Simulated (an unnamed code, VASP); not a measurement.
# Cross-check of BaMnO2 (infinite layer prototype) between VASP and the unnamed code, part 2 of 2

Aim: how closely do two programs agree when they are given the same cell, functional and k mesh? The cell is invented: As first built, before any earlier steps moved the atoms or strained the cell (in the runner's words): infinite layer prototype, lattice guessed from radii. It may not be a known or stable phase. The two relaxations start from unlike cells of this crystal (the structure described is the unnamed code's start), so only their ends are compared.

VASP 6.6.1 and the unnamed code.

So far: Set-up; the unnamed code: relaxation of cell and atoms, PBEsol, DFT+U.

**3. VASP: relaxation of cell and atoms, PBEsol, DFT+U**

Level of this step: PBEsol, DFT+U (Mn d 4 eV), spin-polarised from a ferromagnetic start (one magnetic atom a cell); plane waves and PAW (Ba_sv, Mn_pv, O); invented cell (VASP).

Its own start cell and the same functional, mesh and smearing now go to VASP, with its own data sets.

Lines of VASP's logs that name or quote its potential files are left out.

INCAR reads:

```
SYSTEM = BaMnO2
PREC = Accurate
ENCUT = 600
EDIFF = 1E-07
NELM = 200
ISMEAR = -1
SIGMA = 0.05
LREAL = .FALSE.
ALGO = Normal
GGA = PS
NBANDS = 28
ISPIN = 2
MAGMOM = 0 3.86 -0 -0
LDAU = .TRUE.
LDAUTYPE = 2
LDAUL = -1 2 -1
LDAUU = 0 4 0
LDAUJ = 0 0 0
LDAUPRINT = 1
LASPH = .TRUE.
LMAXMIX = 4
LORBIT = 11
LWAVE = .FALSE.
LCHARG = .FALSE.
ISIF = 3
IBRION = 2
NSW = 80
EDIFFG = -0.005
GGA_COMPAT = .FALSE.
NELMIN = 4
KPAR = 2
```

POSCAR reads:

```
BaMnO2
1.0
    4.1278631481      0.0000000000      0.0000000000
    0.0000000000      4.1278631481      0.0000000000
    0.0000000000      0.0000000000      3.7635635641
Ba Mn O
1 1 2
Direct
    0.5000000000      0.5000000000      0.5000000000
    0.0000000000      0.0000000000      0.0000000000
    0.5000000000      0.0000000000      0.0000000000
    0.0000000000      0.5000000000      0.0000000000
```

KPOINTS reads:

```
Automatic mesh
0
Gamma
6 6 6
0 0 0
```

PAW data sets: Ba_sv, Mn_pv and O (PBE family, release 64).

Command:

```console
$ mpirun -np 2 vasp_std
```

Numbers of over 12 decimals in the logs are rounded to 6 here.

What it wrote:

```text
[banner, memory and clock lines left out]
running    2 mpi-ranks, on    1 nodes
 distrk:  each k-point on    1 cores,    2 groups
 distr:  one band on    1 cores,    1 groups

 POSCAR found type information on POSCAR BaMnO
 POSCAR found :  3 types and       4 ions
|                                                                             |
|               ----> ADVICE to this user running VASP <----                  |
|                                                                             |
|     You enforced a specific xc type in the INCAR file but a different       |
|     [... a line on the potential file left out ...]
|     I HOPE YOU KNOW WHAT YOU ARE DOING!                                     |
|                                                                             |

 LDA part: xc-table for (Slater+PW92), standard interpolation
 POSCAR, INCAR and KPOINTS ok, starting setup
 FFT: planning ... GRIDC
 FFT: planning ... GRID_SOFT
 FFT: planning ... GRID
 WAVECAR not read
 entering main loop
       N       E                     dE             d eps       ncg     rms          rms(c)
DAV:   1     0.363665894350E+03    0.36367E+03   -0.19467E+04  4480   0.141E+03
DAV:   2    -0.373550337814E+01   -0.36740E+03   -0.34381E+03  4924   0.382E+02
DAV:   3    -0.324311963156E+02   -0.28696E+02   -0.28195E+02  5304   0.114E+02
DAV:   4    -0.334281046742E+02   -0.99691E+00   -0.99067E+00  6480   0.166E+01
DAV:   5    -0.334396323176E+02   -0.11528E-01   -0.11524E-01  5124   0.162E+00    0.200E+01
DAV:   6    -0.299440396085E+02    0.34956E+01   -0.39266E+01  5152   0.556E+01    0.253E+01
DAV:   7    -0.281329576336E+02    0.18111E+01   -0.10259E+01  4792   0.369E+01    0.102E+01
DAV:   8    -0.284232862862E+02   -0.29033E+00   -0.88526E-01  5104   0.637E+00    0.747E+00
DAV:   9    -0.281155501705E+02    0.30774E+00   -0.58183E-01  5332   0.716E+00    0.493E+00
DAV:  10    -0.283251682385E+02   -0.20962E+00   -0.21569E-01  5244   0.443E+00    0.151E+00
DAV:  11    -0.283334358203E+02   -0.82676E-02   -0.81178E-02  5216   0.195E+00    0.102E+00
DAV:  12    -0.283334806444E+02   -0.44824E-04   -0.95165E-03  4964   0.746E-01    0.510E-01
DAV:  13    -0.283342889066E+02   -0.80826E-03   -0.19244E-03  5204   0.306E-01    0.209E-01
DAV:  14    -0.283346318485E+02   -0.34294E-03   -0.48522E-04  5176   0.158E-01    0.611E-02
DAV:  15    -0.283346470838E+02   -0.15235E-04   -0.54867E-05  4972   0.427E-02    0.293E-02
DAV:  16    -0.283346494254E+02   -0.23417E-05   -0.25699E-06  5580   0.162E-02    0.146E-02
DAV:  17    -0.283346492709E+02    0.15457E-06   -0.13410E-06  5152   0.131E-02    0.893E-03
DAV:  18    -0.283346492848E+02   -0.13981E-07   -0.55103E-07  4596   0.551E-03
   1 F= -.28334649E+02 E0= -.28330155E+02  d E =-.283346E+02  mag=     4.5518
 curvature:   0.00 expect dE= 0.000E+00 dE for cont linesearch  0.000E+00
 trial: gam= 0.00000 g(F)=  0.000E+00 g(S)=  0.458E-04 ort = 0.000E+00 (trialstep = 0.100E+01)
 search vector abs. value=  0.458E-04
 bond charge predicted
       N       E                     dE             d eps       ncg     rms          rms(c)
DAV:   1    -0.283352229016E+02   -0.57363E-03   -0.10731E-02  4780   0.979E-01    0.216E-01
DAV:   2    -0.283346696001E+02    0.55330E-03   -0.17097E-03  4888   0.425E-01    0.181E-01
DAV:   3    -0.283346759278E+02   -0.63277E-05   -0.83066E-05  4944   0.675E-02    0.538E-02
DAV:   4    -0.283346613972E+02    0.14531E-04   -0.18649E-05  5920   0.307E-02    0.266E-02
DAV:   5    -0.283346574037E+02    0.39935E-05   -0.15795E-05  6116   0.210E-02    0.628E-03
DAV:   6    -0.283346579674E+02   -0.56377E-06   -0.15934E-06  5120   0.901E-03    0.443E-03
DAV:   7    -0.283346584770E+02   -0.50956E-06   -0.25983E-07  4940   0.442E-03    0.176E-03
DAV:   8    -0.283346585256E+02   -0.48588E-07   -0.23149E-08  2488   0.182E-03
   2 F= -.28334659E+02 E0= -.28330161E+02  d E =-.924074E-05  mag=     4.5514
 trial-energy change:   -0.000009  1 .order   -0.000010   -0.000046    0.000026
 step:   0.6247(harm=  0.6393)  dis= 0.00000  next Energy=   -28.334663 (dE=-0.141E-04)
 bond charge predicted
       N       E                     dE             d eps       ncg     rms          rms(c)
DAV:   1    -0.283347432851E+02   -0.84808E-04   -0.15136E-03  4784   0.367E-01    0.811E-02
DAV:   2    -0.283346654347E+02    0.77850E-04   -0.24145E-04  4880   0.160E-01    0.681E-02
DAV:   3    -0.283346663674E+02   -0.93268E-06   -0.11688E-05  4924   0.252E-02    0.202E-02
DAV:   4    -0.283346643121E+02    0.20553E-05   -0.26192E-06  5880   0.115E-02    0.100E-02
DAV:   5    -0.283346634464E+02    0.86576E-06   -0.22268E-06  6080   0.787E-03    0.236E-03
DAV:   6    -0.283346634008E+02    0.45563E-07   -0.22422E-07  4592   0.339E-03
   3 F= -.28334663E+02 E0= -.28330167E+02  d E =-.141160E-04  mag=     4.5515
 curvature:  -0.32 expect dE=-0.768E-07 dE for cont linesearch -0.654E-07
 trial: gam=-0.06161 g(F)=  0.147E-63 g(S)=  0.241E-06 ort = 0.306E-05 (trialstep = 0.925E+00)
 search vector abs. value=  0.373E-07
 reached required accuracy - stopping structural energy minimisation
```

Hardware: 2 MPI ranks of AMD EPYC 7R43 (Zen 3), shared host.

OUTCAR, selected parts (step 3):

```text
ion  position               nearest neighbor table
   1  0.500  0.500  0.500-   3 2.79   4 2.79   3 2.79   4 2.79   3 2.79   3 2.79   4 2.79   4 2.79
                             2 3.47   2 3.47   2 3.47   2 3.47   2 3.47   2 3.47   2 3.47   2 3.47
   2  0.000  0.000  0.000-   3 2.06   4 2.06   4 2.06   3 2.06   1 3.47   1 3.47   1 3.47   1 3.47
                             1 3.47   1 3.47   1 3.47   1 3.47
   3  0.500  0.000  0.000-   2 2.06   2 2.06   1 2.79   1 2.79   1 2.79   1 2.79
   4  0.000  0.500  0.000-   2 2.06   2 2.06   1 2.79   1 2.79   1 2.79   1 2.79

  LATTYP: Found a simple tetragonal cell.
 ALAT       =     4.1278631481
 C/A-ratio  =     0.9117462060

 Subroutine GETGRP returns: Found 16 space group operations
 (whereof 16 operations were pure point group operations)

The static configuration has the point symmetry D_4h.

 Found     40 irreducible k-points:

   k-points           NKPTS =     40   k-points in BZ     NKDIM =     40   number of bands    NBANDS=     28

   dimension x,y,z NGX =    36 NGY =   36 NGZ =   30
   dimension x,y,z NGXF=    72 NGYF=   72 NGZF=   60

   ENCUT  =  600.0 eV  44.10 Ry    6.64 a.u.   8.24  8.24  7.52*2*pi/ulx,y,z

   NELECT =      35.0000    total number of electrons

 k-points in reciprocal lattice and weights: Automatic mesh
   0.00000000  0.00000000  0.00000000       0.005
   0.16666667  0.00000000  0.00000000       0.019
   0.33333333  0.00000000  0.00000000       0.019
   0.50000000  0.00000000  0.00000000       0.009
   0.16666667  0.16666667  0.00000000       0.019
   0.33333333  0.16666667  0.00000000       0.037
   0.50000000  0.16666667  0.00000000       0.019
   0.33333333  0.33333333  0.00000000       0.019
   0.50000000  0.33333333  0.00000000       0.019
[...]
0.50000000  0.33333333  0.50000000       0.019
   0.50000000  0.50000000  0.50000000       0.005

atom =   2  type =  2  l = 2

 onsite density matrix

spin component  1

  0.9522 -0.0000  0.0000 -0.0000 -0.0000
 -0.0000  0.9375 -0.0000  0.0000  0.0000
  0.0000 -0.0000  0.8797 -0.0000 -0.0000
 -0.0000  0.0000 -0.0000  0.9375  0.0000
 -0.0000  0.0000 -0.0000  0.0000  0.8842

spin component  2

  0.0490  0.0000  0.0000  0.0000  0.0000
  0.0000  0.0306  0.0000  0.0000  0.0000
  0.0000  0.0000  0.0757 -0.0000  0.0000
  0.0000  0.0000 -0.0000  0.0306 -0.0000
  0.0000  0.0000  0.0000 -0.0000  0.1424

 occupancies and eigenvectors

  o =  0.0306  v =  0.0000  0.0000  0.0000  0.0000  0.0000  0.0000 -1.0000  0.0000  0.0000 -0.0000      0.0000  0.0000  0.0000  0.0000  0.0000  0.0000  0.0000  0.0000  0.0000  0.0000
  o =  0.0306  v =  0.0000  0.0000  0.0000  0.0000  0.0000  0.0000 -0.0000 -0.0000 -1.0000 -0.0000      0.0000  0.0000  0.0000  0.0000  0.0000  0.0000  0.0000  0.0000  0.0000  0.0000
  o =  0.0490  v =  0.0000  0.0000  0.0000  0.0000  0.0000  1.0000  0.0000  0.0000  0.0000  0.0000      0.0000  0.0000  0.0000  0.0000  0.0000  0.0000  0.0000  0.0000  0.0000  0.0000
  o =  0.0757  v =  0.0000  0.0000  0.0000  0.0000  0.0000  0.0000 -0.0000 -1.0000  0.0000  0.0000      0.0000  0.0000  0.0000  0.0000  0.0000  0.0000  0.0000  0.0000  0.0000  0.0000
  o =  0.1424  v =  0.0000  0.0000  0.0000  0.0000  0.0000  0.0000  0.0000 -0.0000 -0.0000 -1.0000      0.0000  0.0000  0.0000  0.0000  0.0000  0.0000  0.0000  0.0000  0.0000  0.0000
  o =  0.8797  v =  0.0000 -0.0000  1.0000 -0.0000  0.0000  0.0000  0.0000  0.0000  0.0000  0.0000      0.0000  0.0000  0.0000  0.0000  0.0000  0.0000  0.0000  0.0000  0.0000  0.0000
  o =  0.8842  v =  0.0000 -0.0000  0.0000  0.0000 -1.0000  0.0000  0.0000  0.0000  0.0000  0.0000      0.0000  0.0000  0.0000  0.0000  0.0000  0.0000  0.0000  0.0000  0.0000  0.0000
  o =  0.9375  v =  0.0000 -0.9882 -0.0000 -0.1531  0.0000  0.0000  0.0000  0.0000  0.0000  0.0000      0.0000  0.0000  0.0000  0.0000  0.0000  0.0000  0.0000  0.0000  0.0000  0.0000
  o =  0.9375  v =  0.0000  0.1531 -0.0000 -0.9882 -0.0000  0.0000  0.0000  0.0000  0.0000  0.0000      0.0000  0.0000  0.0000  0.0000  0.0000  0.0000  0.0000  0.0000  0.0000  0.0000
  o =  0.9522  v =  1.0000  0.0000  0.0000  0.0000  0.0000  0.0000  0.0000  0.0000  0.0000  0.0000      0.0000  0.0000  0.0000  0.0000  0.0000  0.0000  0.0000  0.0000  0.0000  0.0000

 average (electrostatic) potential at core
       1 -34.1679       2 -70.4674       3 -70.3977       4 -70.3977

 E-fermi :   4.2804

 spin component 1
 k-point     1 :       0.0000    0.0000    0.0000
  band No.  band energies     occupation
    ...
     17       1.7052      1.00000
     18       1.8504      1.00000
     19       2.4563      1.00000
     20       2.4563      1.00000
     21       4.2605      0.59829
     22       7.6465      0.00000
     23       7.7838      0.00000
     24      10.0730      0.00000
     25      10.7908      0.00000
     26      10.7908      0.00000
    ...

 k-point     2 :       0.1667    0.0000    0.0000
  band No.  band energies     occupation
    ...
     16       1.5287      1.00000
     17       1.5841      1.00000
     18       2.0448      1.00000
     19       2.3270      1.00000
     20       2.5524      1.00000
     21       4.8653      0.00001
     22       8.0555      0.00000
     23       8.0894      0.00000
     24       9.5722      0.00000
     25      10.8183      0.00000
    ...

 k-point     3 :       0.3333    0.0000    0.0000
  band No.  band energies     occupation
    ...
     16       1.1127      1.00000
     17       1.2292      1.00000
     18       2.4695      1.00000
     19       2.5647      1.00000
     20       2.7424      1.00000
     21       6.0697      0.00000
     22       8.2749      0.00000
     23       8.9249      0.00000
     24       8.9808      0.00000
     25      10.8761      0.00000
    ...

 k-point     4 :       0.5000    0.0000    0.0000
  band No.  band energies     occupation
    ...
     16       0.9125      1.00000
     17       1.0024      1.00000
     18       2.6692      1.00000
     19       2.6895      1.00000
     20       2.8358      1.00000
     21       6.8261      0.00000
     22       8.0291      0.00000
     23       8.6847      0.00000
     24       9.5060      0.00000
     25      10.9065      0.00000
    ...

 k-point     5 :       0.1667    0.1667    0.0000
  band No.  band energies     occupation
    ...
     16       1.6927      1.00000
     17       1.9595      1.00000
     18       1.9899      1.00000
     19       1.9936      1.00000
     20       3.1816      1.00000
     21       5.3039      0.00000
     22       8.3552      0.00000
     23       8.4263      0.00000
     24       9.2156      0.00000
     25      10.8828      0.00000
    ...

 k-point     6 :       0.3333    0.1667    0.0000
  band No.  band energies     occupation
    ...
     16       1.4608      1.00000
     17       1.5749      1.00000
     18       2.3213      1.00000
     19       2.4852      1.00000
     20       3.6901      0.99999
     21       6.4584      0.00000
     22       8.2107      0.00000
     23       9.1583      0.00000
     24       9.4047      0.00000
     25      11.0214      0.00000
    ...

  Total       -0.0031572     -0.0031572      0.0001769      0.0000000     -0.0000000      0.0000000
  in kB       -0.0789398     -0.0789398      0.0044235      0.0000000     -0.0000000      0.0000000
  external PRESSURE =      -0.0511521 kB  Pullay stress =       0.0000000 kB

  energy-cutoff  :      600.00
  volume of cell :       64.08
      direct lattice vectors                 reciprocal lattice vectors
     4.126593027  0.000000000  0.000000000     0.242330657  0.000000000  0.000000000
     0.000000000  4.126593027  0.000000000     0.000000000  0.242330657  0.000000000
     0.000000000 -0.000000000  3.762952784     0.000000000 -0.000000000  0.265748750

 POSITION                                       TOTAL-FORCE (eV/Angst)
 -----------------------------------------------------------------------------------
      2.06330      2.06330      1.88148         0.000000      0.000000      0.000000
      0.00000      0.00000      0.00000         0.000000     -0.000000      0.000000
      2.06330      0.00000      0.00000         0.000000     -0.000000      0.000000
      0.00000      2.06330      0.00000         0.000000      0.000000      0.000000
 -----------------------------------------------------------------------------------
    total drift:                                0.000000      0.000000     -0.000000

  FREE ENERGIE OF THE ION-ELECTRON SYSTEM (eV)
  ---------------------------------------------------
  free  energy   TOTEN  =       -28.3346634008 eV

  energy  without entropy=      -28.3256702061  energy(sigma->0) =      -28.33016680

 reached required accuracy - stopping structural energy minimisation

 total charge
# of ion       s       p       d       tot
------------------------------------------
    1        2.010   5.614   0.359   7.983
    2        0.272   6.228   4.898  11.398
    3        1.551   3.406   0.000   4.957
    4        1.551   3.406   0.000   4.957
--------------------------------------------------
tot          5.384  18.654   5.257  29.295

 magnetization (x)
# of ion       s       p       d       tot
------------------------------------------
    1       -0.002   0.006  -0.006  -0.002
    2        0.047   0.031   4.254   4.332
    3        0.006  -0.005   0.000   0.000
    4        0.006  -0.005   0.000   0.000
--------------------------------------------------
tot          0.056   0.026   4.248   4.330

[... 6 further parts left out ...]
```

The cell holds one magnetic atom, so no antiferromagnetic order fits into it. The k-mesh is coarse for a metal. Harder data sets than Ba_sv exist (the GW ones), and pressures, volumes and forces can shift noticeably with them. The run keeps the 16 symmetry operations of its start, so it cannot find a distortion of lower symmetry.

**4. Comparison**

Known differences besides the potentials themselves: VASP starts from the moments at which the unnamed code ended; U acts on the PAW sphere in VASP and on atomic orbitals in the unnamed code, so only states and trends compare; the data sets hold 37 valence electrons in the unnamed code (on its default PAW (the set named soft_2) files) and 35 in VASP; the cutoff is 420 eV in the unnamed code and 600 eV in VASP; the unnamed code makes its cores anew for this functional, VASP keeps those of its PBE data sets; site moments are counted in spheres of each program's own size. Total energies have different zeros and are not compared.

Compared:

```
                                         quantity  unnamed  VASP  difference
                                      volume (Å³)   63.28  64.08     -1.25 %
edge a after relaxation, in the typed setting (Å)   4.127  4.127     +0.01 %
edge c after relaxation, in the typed setting (Å)   3.715  3.763     -1.28 %
                                total moment (μB)    4.56   4.55        0.00
                               moment on Mn2 (μB)    3.86   4.33       -0.47
```

**5. Results**

```json
{"difference in edge c after relaxation, in the typed setting (relaxation of cell and atoms, PBEsol, DFT+U)": "-1.3 %"}
```

What this shows: The difference in edge c after relaxation, in the typed setting is -1.3 % (relaxation of cell and atoms, PBEsol, DFT+U). The data sets hold unlike numbers of valence electrons (37 in the unnamed code and 35 in VASP), so part of the differences may come from the potentials. What causes the difference of the relaxation of cell and atoms, PBEsol, DFT+U pair stays open here. How closely two codes agree says nothing of how well the functional describes the real material.

[Lines on the potential files, build, host, timing and source positions are cut from VASP's logs without a mark.]

[Logs are printed without paths, hosts, clocks, repeated set-up lines and the standing remarks that a program may print on its own settings, such as how far it seeks lower states.]

[Hosts, paths, dates, database ids (printed as entryN), source tags and the programs' standing remarks are cut or masked in the printed files.]

[VASP runs that did not converge can be left out without a line of their own.]
